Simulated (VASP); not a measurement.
Method: PBE GGA, VASP's PBE PAW potentials (set 64) (plane waves; VASP).

A VASP calculation is set up with these files.

INCAR:
```
NUPDOWN = 1
SIGMA = 0.05
PREC = Normal
SYSTEM = Mg31ZnO32
MAGMOM = 64*0.0156
NELMIN = 4
EDIFFG = -0.03
ISPIN = 2
ISIF = 2   ! forces and stress, cell fixed
ALGO = Fast
NSW = 60
ISYM = 0
ENCUT = 400   ! plane-wave cut-off (eV)
GGA = PE   ! PBE
LWAVE = .True.
LASPH = .True.   ! aspherical one-centre terms
LORBIT = 10
LREAL = Auto   ! projection in real space or not
NELECT = 265.0
ISMEAR = 0   ! Gaussian
NELM = 100   ! most electronic steps
LMAXMIX = 4   ! l cut-off of mixed one-centre charges
IBRION = 2   ! conjugate gradients
EDIFF = 1E-5   ! SCF stop (eV)
LCHARG = .False.
```

File POSCAR:
```
Mg31ZnO32
1.0
  8.4869590160   0.0000000000   0.0000000000
  0.0000000000   8.4869590160   0.0000000000
  0.0000000000   0.0000000000   8.4869590160
Mg O Zn
31 32 1
Direct
  0.5000000000   0.0000000000   0.0000000000
  0.7500000000   0.2500000000   0.0000000000
  0.7500000000   0.0000000000   0.2500000000
  0.0000000000   0.0000000000   0.0000000000
  0.2500000000   0.2500000000   0.0000000000
  0.5000000000   0.5000000000   0.0000000000
  0.7500000000   0.7500000000   0.0000000000
  0.2500000000   0.0000000000   0.2500000000
  0.4971150000   0.2448860000   0.2550740000
  0.7487060000   0.4985600000   0.2518000000
  0.5000000000   0.0000000000   0.5000000000
  0.7532020000   0.2477670000   0.5056790000
  0.7500000000   0.0000000000   0.7500000000
  0.0000000000   0.5000000000   0.0000000000
  0.2500000000   0.7500000000   0.0000000000
  0.0000000000   0.2500000000   0.2500000000
  0.2463090000   0.5026630000   0.2513950000
  0.5010010000   0.7512370000   0.2477060000
  0.0000000000   0.0000000000   0.5000000000
  0.2547160000   0.2490520000   0.5006190000
  0.7445650000   0.7479980000   0.4992230000
  0.2500000000   0.0000000000   0.7500000000
  0.5021870000   0.2450210000   0.7500740000
  0.7463280000   0.5042800000   0.7494440000
  0.0000000000   0.7500000000   0.2500000000
  0.0000000000   0.5000000000   0.5000000000
  0.2521880000   0.7547220000   0.4979510000
  0.0000000000   0.2500000000   0.7500000000
  0.2553360000   0.4962920000   0.7554160000
  0.5042320000   0.7488460000   0.7551470000
  0.0000000000   0.7500000000   0.7500000000
  0.7500000000   0.2500000000   0.2500000000
  0.0000000000   0.5000000000   0.2500000000
  0.0000000000   0.2500000000   0.5000000000
  0.2500000000   0.2500000000   0.2500000000
  0.4986660000   0.4980460000   0.2501570000
  0.7500000000   0.7500000000   0.2500000000
  0.0000000000   0.0000000000   0.2500000000
  0.4949630000   0.2444420000   0.4958720000
  0.7505540000   0.5055500000   0.5047190000
  0.0000000000   0.7500000000   0.5000000000
  0.7500000000   0.2500000000   0.7500000000
  0.0000000000   0.5000000000   0.7500000000
  0.0000000000   0.2500000000   0.0000000000
  0.2500000000   0.7500000000   0.2500000000
  0.5000000000   0.0000000000   0.2500000000
  0.2513970000   0.4972140000   0.5020760000
  0.5012560000   0.7522670000   0.5004790000
  0.7500000000   0.0000000000   0.5000000000
  0.2500000000   0.2500000000   0.7500000000
  0.5014420000   0.5055630000   0.7519670000
  0.7500000000   0.7500000000   0.7500000000
  0.0000000000   0.0000000000   0.7500000000
  0.5000000000   0.2500000000   0.0000000000
  0.7500000000   0.5000000000   0.0000000000
  0.0000000000   0.7500000000   0.0000000000
  0.2500000000   0.0000000000   0.5000000000
  0.2500000000   0.7500000000   0.7500000000
  0.5000000000   0.0000000000   0.7500000000
  0.2500000000   0.5000000000   0.0000000000
  0.5000000000   0.7500000000   0.0000000000
  0.7500000000   0.0000000000   0.0000000000
  0.2500000000   0.0000000000   0.0000000000
  0.4993690000   0.4967270000   0.5045810000
```

File KPOINTS:
```
K-points
0
Gamma
 1 1 1
```

POTCAR, in this order: Mg O Zn (PBE.64 set). Program: vasp_gam.

Output of the run:

### OSZICAR
```
...
DAV:   4    -0.429828454345E+03   -0.12608E+02   -0.12540E+02   792   0.305E+01
DAV:   5    -0.430017762309E+03   -0.18931E+00   -0.18895E+00   776   0.436E+00    0.416E+01
RMM:   6    -0.381305343183E+03    0.48712E+02   -0.24410E+02   670   0.345E+01    0.251E+01
RMM:   7    -0.380834913154E+03    0.47043E+00   -0.24467E+01   660   0.128E+01    0.942E+00
RMM:   8    -0.380822586547E+03    0.12327E-01   -0.31960E+00   663   0.404E+00    0.634E+00
RMM:   9    -0.380834081605E+03   -0.11495E-01   -0.81021E-01   660   0.265E+00    0.515E+00
RMM:  10    -0.380816072572E+03    0.18009E-01   -0.35949E-01   660   0.211E+00    0.179E+00
RMM:  11    -0.380788503483E+03    0.27569E-01   -0.98309E-02   660   0.973E-01    0.810E-01
RMM:  12    -0.380785797752E+03    0.27057E-02   -0.25733E-02   660   0.456E-01    0.481E-01
RMM:  13    -0.380786161816E+03   -0.36406E-03   -0.17890E-02   660   0.311E-01    0.206E-01
RMM:  14    -0.380787047664E+03   -0.88585E-03   -0.67654E-03   661   0.242E-01    0.144E-01
RMM:  15    -0.380787015098E+03    0.32566E-04   -0.93448E-04   660   0.991E-02    0.117E-01
RMM:  16    -0.380787011020E+03    0.40779E-05   -0.28035E-04   652   0.462E-02    0.614E-02
RMM:  17    -0.380787040482E+03   -0.29462E-04   -0.11945E-04   597   0.311E-02    0.576E-02
RMM:  18    -0.380787031548E+03    0.89337E-05   -0.21991E-05   418   0.115E-02
   1 F= -.38078703E+03 E0= -.38076649E+03  d E =-.380787E+03  mag=     1.0000
       N       E                     dE             d eps       ncg     rms          rms(c)
DAV:   1    -0.380916344107E+03   -0.12930E+00   -0.30917E+01   680   0.152E+01    0.115E+00
RMM:   2    -0.380976006825E+03   -0.59663E-01   -0.72530E-01   660   0.223E+00    0.157E+00
RMM:   3    -0.380976240833E+03   -0.23401E-03   -0.71648E-02   660   0.880E-01    0.604E-01
RMM:   4    -0.380972450389E+03    0.37904E-02   -0.15043E-02   670   0.361E-01    0.276E-01
RMM:   5    -0.380970734087E+03    0.17163E-02   -0.77879E-03   660   0.215E-01    0.308E-01
RMM:   6    -0.380970325985E+03    0.40810E-03   -0.26083E-03   660   0.129E-01    0.806E-02
RMM:   7    -0.380970356342E+03   -0.30356E-04   -0.62240E-04   657   0.665E-02    0.500E-02
RMM:   8    -0.380970357863E+03   -0.15210E-05   -0.14059E-04   625   0.308E-02    0.226E-02
RMM:   9    -0.380970360612E+03   -0.27496E-05   -0.31326E-05   473   0.142E-02
   2 F= -.38097036E+03 E0= -.38094780E+03  d E =-.183329E+00  mag=     1.0000
       N       E                     dE             d eps       ncg     rms          rms(c)
DAV:   1    -0.380978646091E+03   -0.82882E-02   -0.64520E+00   744   0.696E+00    0.510E-01
RMM:   2    -0.380990650345E+03   -0.12004E-01   -0.14483E-01   660   0.100E+00    0.558E-01
RMM:   3    -0.380990578668E+03    0.71677E-04   -0.12597E-02   660   0.376E-01    0.255E-01
RMM:   4    -0.380989905830E+03    0.67284E-03   -0.28856E-03   666   0.161E-01    0.122E-01
RMM:   5    -0.380989600321E+03    0.30551E-03   -0.13981E-03   660   0.939E-02    0.122E-01
RMM:   6    -0.380989511797E+03    0.88524E-04   -0.56459E-04   659   0.583E-02    0.390E-02
RMM:   7    -0.380989515328E+03   -0.35310E-05   -0.13459E-04   612   0.310E-02    0.202E-02
RMM:   8    -0.380989515810E+03   -0.48149E-06   -0.28098E-05   443   0.142E-02
   3 F= -.38098952E+03 E0= -.38096706E+03  d E =-.202484E+00  mag=     1.0000
       N       E                     dE             d eps       ncg     rms          rms(c)
DAV:   1    -0.381003720558E+03   -0.14205E-01   -0.45557E+00   736   0.611E+00    0.450E-01
RMM:   2    -0.381011645632E+03   -0.79251E-02   -0.10032E-01   660   0.878E-01    0.534E-01
RMM:   3    -0.381011568055E+03    0.77577E-04   -0.87400E-03   660   0.321E-01    0.177E-01
RMM:   4    -0.381011100669E+03    0.46739E-03   -0.16315E-03   660   0.124E-01    0.977E-02
RMM:   5    -0.381010838053E+03    0.26262E-03   -0.11748E-03   660   0.842E-02    0.669E-02
RMM:   6    -0.381010831494E+03    0.65592E-05   -0.22003E-04   644   0.410E-02    0.190E-02
RMM:   7    -0.381010835881E+03   -0.43874E-05   -0.51185E-05   540   0.202E-02
   4 F= -.38101084E+03 E0= -.38098879E+03  d E =-.213201E-01  mag=     1.0000
       N       E                     dE             d eps       ncg     rms          rms(c)
DAV:   1    -0.381010843413E+03   -0.11919E-04   -0.20713E+00   712   0.412E+00    0.287E-01
RMM:   2    -0.381014477879E+03   -0.36345E-02   -0.45582E-02   660   0.592E-01    0.278E-01
RMM:   3    -0.381014481093E+03   -0.32131E-05   -0.36756E-03   660   0.210E-01    0.107E-01
RMM:   4    -0.381014292313E+03    0.18878E-03   -0.72402E-04   660   0.829E-02    0.644E-02
RMM:   5    -0.381014184536E+03    0.10778E-03   -0.50084E-04   660   0.556E-02    0.362E-02
RMM:   6    -0.381014184821E+03   -0.28502E-06   -0.90044E-05   602   0.268E-02
   5 F= -.38101418E+03 E0= -.38099250E+03  d E =-.246690E-01  mag=     1.0000
       N       E                     dE             d eps       ncg     rms          rms(c)
DAV:   1    -0.381014228091E+03   -0.43555E-04   -0.14518E-02   774   0.344E-01    0.257E-02
RMM:   2    -0.381014250417E+03   -0.22326E-04   -0.30461E-04   660   0.497E-02    0.214E-02
RMM:   3    -0.381014250324E+03    0.93409E-07   -0.27563E-05   442   0.192E-02    0.885E-03
RMM:   4    -0.381014248636E+03    0.16881E-05   -0.60670E-06   391   0.857E-03
   6 F= -.38101425E+03 E0= -.38099252E+03  d E =-.247328E-01  mag=     1.0000
       N       E                     dE             d eps       ncg     rms          rms(c)
DAV:   1    -0.381016441567E+03   -0.21912E-02   -0.90839E-01   744   0.274E+00    0.180E-01
RMM:   2    -0.381018046282E+03   -0.16047E-02   -0.19331E-02   660   0.379E-01    0.151E-01
RMM:   3    -0.381018052094E+03   -0.58116E-05   -0.14489E-03   660   0.129E-01    0.664E-02
RMM:   4    -0.381017993576E+03    0.58517E-04   -0.26978E-04   662   0.506E-02    0.394E-02
RMM:   5    -0.381017954799E+03    0.38777E-04   -0.17054E-04   655   0.335E-02    0.218E-02
RMM:   6    -0.381017954484E+03    0.31531E-06   -0.34902E-05   491   0.163E-02
   7 F= -.38101795E+03 E0= -.38099632E+03  d E =-.370585E-02  mag=     1.0000
       N       E                     dE             d eps       ncg     rms          rms(c)
DAV:   1    -0.381017052757E+03    0.90204E-03   -0.99628E-01   728   0.286E+00    0.179E-01
RMM:   2    -0.381018831316E+03   -0.17786E-02   -0.21150E-02   660   0.397E-01    0.119E-01
RMM:   3    -0.381018838663E+03   -0.73473E-05   -0.14820E-03   660   0.128E-01    0.660E-02
RMM:   4    -0.381018788233E+03    0.50429E-04   -0.28872E-04   663   0.530E-02    0.422E-02
RMM:   5    -0.381018750873E+03    0.37360E-04   -0.16691E-04   653   0.339E-02    0.184E-02
RMM:   6    -0.381018751352E+03   -0.47876E-06   -0.36388E-05   496   0.165E-02
   8 F= -.38101875E+03 E0= -.38099724E+03  d E =-.450272E-02  mag=     1.0000
       N       E                     dE             d eps       ncg     rms          rms(c)
DAV:   1    -0.381018771811E+03   -0.20938E-04   -0.44951E-02   750   0.608E-01    0.393E-02
RMM:   2    -0.381018847926E+03   -0.76115E-04   -0.93685E-04   660   0.845E-02    0.291E-02
RMM:   3    -0.381018848000E+03   -0.74953E-07   -0.70446E-05   584   0.294E-02    0.142E-02
RMM:   4    -0.381018844945E+03    0.30560E-05   -0.13742E-05   398   0.118E-02
   9 F= -.38101884E+03 E0= -.38099729E+03  d E =-.459631E-02  mag=     1.0000
       N       E                     dE             d eps       ncg     rms          rms(c)
DAV:   1    -0.381019027688E+03   -0.17969E-03   -0.39330E-01   744   0.181E+00    0.949E-02
RMM:   2    -0.381019667525E+03   -0.63984E-03   -0.76250E-03   660   0.240E-01    0.522E-02
RMM:   3    -0.381019650990E+03    0.16535E-04   -0.45306E-04   660   0.702E-02    0.336E-02
RMM:   4    -0.381019631438E+03    0.19552E-04   -0.10834E-04   640   0.316E-02    0.269E-02
RMM:   5    -0.381019620508E+03    0.10930E-04   -0.53358E-05   588   0.197E-02    0.915E-03
RMM:   6    -0.381019621418E+03   -0.91083E-06   -0.14003E-05   397   0.104E-02
  10 F= -.38101962E+03 E0= -.38099797E+03  d E =-.776474E-03  mag=     1.0000
```

### OUTCAR
```
------------------------ aborting loop because EDIFF is reached ----------------------------------------
  FORCE on cell =-STRESS in cart. coord.  units (eV):
  Direction    XX          YY          ZZ          XY          YZ          ZX
  --------------------------------------------------------------------------------------
  Total      -24.1724848    -24.1348261    -24.0973722     -0.0016541     -0.0181388      0.0079695
  in kB      -63.3542221    -63.2555217    -63.1573580     -0.0043352     -0.0475404      0.0208876
  external PRESSURE =     -63.2557006 kB  Pullay stress =       0.0000000 kB
  volume of cell :      611.30
      direct lattice vectors                 reciprocal lattice vectors
     8.486959016  0.000000000  0.000000000     0.117827834  0.000000000  0.000000000
     0.000000000  8.486959016  0.000000000     0.000000000  0.117827834  0.000000000
     0.000000000  0.000000000  8.486959016     0.000000000  0.000000000  0.117827834
  FREE ENERGIE OF THE ION-ELECTRON SYSTEM (eV)
  ---------------------------------------------------
  free  energy   TOTEN  =      -381.0196214184 eV

  energy  without entropy=     -380.9763206236  energy(sigma->0) =     -380.99797102

 total charge

# of ion       s       p       d       tot
------------------------------------------
    1        0.143   0.171   0.074   0.388
    2        0.142   0.171   0.074   0.387
    3        0.142   0.171   0.074   0.387
    4        0.143   0.171   0.074   0.388
    5        0.142   0.171   0.074   0.387
    6        0.145   0.172   0.076   0.393
    7        0.142   0.171   0.074   0.387
    8        0.143   0.171   0.074   0.387
    9        0.142   0.170   0.074   0.387
   10        0.142   0.170   0.074   0.387
   11        0.145   0.172   0.076   0.393
   12        0.142   0.170   0.074   0.387
   13        0.142   0.171   0.074   0.387
   14        0.143   0.171   0.074   0.388
   15        0.142   0.171   0.074   0.387
   16        0.143   0.171   0.074   0.387
   17        0.142   0.170   0.074   0.387
   18        0.142   0.170   0.074   0.387
   19        0.143   0.171   0.074   0.388
   20        0.142   0.170   0.074   0.387
   21        0.142   0.170   0.074   0.387
   22        0.142   0.171   0.074   0.387
   23        0.142   0.170   0.074   0.387
   24        0.142   0.170   0.074   0.387
   25        0.143   0.171   0.074   0.387
   26        0.145   0.172   0.076   0.393
   27        0.142   0.170   0.074   0.387
   28        0.143   0.171   0.074   0.387
   29        0.142   0.170   0.074   0.387
   30        0.142   0.170   0.074   0.387
   31        0.142   0.171   0.074   0.387
   32        1.566   3.555   0.000   5.122
   33        1.567   3.555   0.000   5.122
   34        1.567   3.555   0.000   5.121
   35        1.566   3.555   0.000   5.122
   36        1.570   3.538   0.000   5.108
   37        1.566   3.555   0.000   5.121
   38        1.567   3.554   0.000   5.121
   39        1.570   3.539   0.000   5.108
   40        1.570   3.538   0.000   5.108
   41        1.567   3.555   0.000   5.121
   42        1.566   3.555   0.000   5.121
   43        1.567   3.555   0.000   5.121
   44        1.567   3.554   0.000   5.121
   45        1.566   3.555   0.000   5.121
   46        1.567   3.555   0.000   5.121
   47        1.570   3.538   0.000   5.108
   48        1.570   3.538   0.000   5.108
   49        1.567   3.555   0.000   5.121
   50        1.566   3.555   0.000   5.121
   51        1.570   3.538   0.000   5.108
   52        1.566   3.555   0.000   5.121
   53        1.567   3.554   0.000   5.121
   54        1.567   3.555   0.000   5.121
   55        1.567   3.555   0.000   5.121
   56        1.567   3.554   0.000   5.121
   57        1.567   3.555   0.000   5.121
   58        1.566   3.555   0.000   5.121
   59        1.567   3.555   0.000   5.121
   60        1.567   3.555   0.000   5.121
   61        1.567   3.555   0.000   5.121
   62        1.567   3.554   0.000   5.121
   63        1.567   3.554   0.000   5.121
   64        0.403   0.417   9.900  10.719
--------------------------------------------------
tot         54.974 119.365  12.202 186.541

 magnetization (x)

# of ion       s       p       d       tot
------------------------------------------
    1       -0.000   0.000  -0.000  -0.000
    2       -0.000   0.000  -0.000  -0.001
    3       -0.000   0.000  -0.000  -0.001
    4       -0.000   0.000  -0.000  -0.000
    5       -0.000   0.000  -0.000  -0.001
    6       -0.000  -0.000   0.000  -0.000
    7       -0.000   0.000  -0.000  -0.000
    8       -0.000   0.000  -0.000  -0.001
    9       -0.000   0.000  -0.000  -0.001
   10       -0.000   0.000  -0.000  -0.001
   11       -0.000  -0.000   0.000  -0.000
   12       -0.000   0.000  -0.000  -0.001
   13       -0.000   0.000  -0.000  -0.001
   14       -0.000   0.000  -0.000  -0.000
   15       -0.000   0.000  -0.000  -0.000
   16       -0.000   0.000  -0.000  -0.000
   17       -0.000   0.000  -0.000  -0.001
...
```
(Selected blocks of OUTCAR.)

CONTCAR:
```
Mg31ZnO32
   1.00000000000000
     8.4869590160000001    0.0000000000000000    0.0000000000000000
     0.0000000000000000    8.4869590160000001    0.0000000000000000
     0.0000000000000000    0.0000000000000000    8.4869590160000001
  Mg              O               Zn
    31    32     1
Direct
     0.5000599738556258    0.9998095836173955    0.0003849588627862
     0.7500574387656591    0.2499598428791186    0.0005639120587966
     0.7499471241240313    0.9999067652240168    0.2503345874643025
     0.0000355370586934    0.9999890755281654    0.0002591628742205
     0.2500332394033568    0.2499197394328593    0.0004808863045185
     0.5000419991796211    0.4998070210097894    0.0007198285913538
     0.7499885964297814    0.7498576328853548    0.0004875867207712
     0.2498625151729659    0.9997891526525912    0.2502967247960470
     0.4999281076046160    0.2497265243021062    0.2506107882110270
     0.7499689590986911    0.4999120007322038    0.2506201553986516
     0.5000551084168587    0.9998125618104816    0.5003200706952697
     0.7499944506912336    0.2497908888548963    0.5005150671245933
     0.7502285636543493    0.9999412991303653    0.7503250320467370
     0.0000632241276509    0.4999973623864482    0.0005028123580365
     0.2500365435181772    0.7497940980546330    0.0004379420092628
     0.9998958232953488    0.2500524164159953    0.2505343551387292
     0.2499506150862296    0.4996685145490098    0.2506083484667636
     0.4999107849432537    0.7497863055828677    0.2505436131402521
     0.0000871994341809    0.9999283008738918    0.5001911802188292
     0.2501487144549796    0.2497681359671601    0.5004969700042242
     0.7501295879772801    0.7498703155451427    0.5004811557340262
     0.2502084740280531    0.9998853479351143    0.7502974107985448
     0.5001364982946397    0.2498315799224047    0.7506003452603669
     0.7500954055762468    0.4998866850380496    0.7506394173730504
     0.9999523738373793    0.7497877038026693    0.2504023057562506
     0.0000150783080345    0.4998978748372161    0.5005652129546249
     0.2500425559158085    0.7497976494183722    0.5003433245319912
     0.0001795947544362    0.2500767498868082    0.7503769373560313
     0.2501666225267036    0.4999371222192038    0.7505385683631896
     0.5001888893509581    0.7497201230619992    0.7504407993929668
     0.0002254003745424    0.7499561928556562    0.7503444284229663
     0.7497469385066692    0.2501327242230334    0.2507484002603754
     0.9999708374948549    0.4998969489842735    0.2503589626585057
     0.0000038495658056    0.2497401072854426    0.5004937267245899
     0.2501842102426921    0.2500245706421374    0.2507801212506550
     0.4999324123065640    0.4997486702024820    0.2473713886378422
     0.7497069710123085    0.7496545081467122    0.2506918394404332
     0.9999296415159570    0.9999209454922271    0.2501696360202518
     0.5000133895034891    0.2463422746787364    0.5005585182824717
     0.7531573125087204    0.4998504818739961    0.5005904376474877
     0.0000940933413018    0.7500558516033436    0.5003672771537769
     0.7499770642224706    0.2501077118575989    0.7502550045450137
     0.0001647704489429    0.5000254059457139    0.7507277020611858
     0.0000549779432892    0.2499926901084487    0.0004506764867115
     0.2501441659415675    0.7495486098291427    0.2505851025132894
     0.4999117556513517    0.9997998934446264    0.2500888458306322
     0.2469950386723284    0.4998177092635143    0.5004686115963289
     0.5001054231994257    0.7531259330603026    0.5004242859527217
     0.7504452234859502    0.9998796588837251    0.5003287542510916
     0.2503505809906089    0.2501556873320134    0.7502059280222713
     0.5001350854253491    0.4997561462254307    0.7538520236077754
     0.7498811879604986    0.7495594425369670    0.7501839889279192
     0.0002145787426020    0.9999443427511675    0.7503377471547855
     0.5000562799661975    0.2495536166083522    0.0005582107417018
     0.7503085710387893    0.4999002963868221    0.0006924969241319
     0.0000074421646411    0.7499926158066816    0.0003775773299856
     0.2497428259606623    0.9997348994206173    0.5002821775545256
     0.2504264637288854    0.7496546324486668    0.7501710433485327
     0.5002253055807735    0.9998656323414254    0.7507312256706303
     0.2497667172959265    0.4998424734727726    0.0005756590281227
     0.5000479092846402    0.7500268911142356    0.0005163616143921
     0.7502319675941926    0.9998951579976915    0.0003732029623674
     0.2498607188480989    0.9998555066909872    0.0003468352457355
     0.5001032905950510    0.4998663969287371    0.5004513421245816
```

At this cut-off the stress carries a Pulay error, which pulls relaxed volumes low. The cell is charged, with a uniform compensating background. The supercell is sampled at Γ alone, which is coarse: total energies, pressure and levels can be off, energies of defects by several tenths of an eV.

The cell is a supercell with a defect, built from MgO (rock salt): Zn_Mg, charge +1. The hole isn't bound at Zn: it spreads almost evenly over all the oxygens (about 0.03 μB each), so this is a hole in the host's valence band rather than a true charge state of the defect. PBE tends to spread holes too much, and a localised hole wasn't tried.
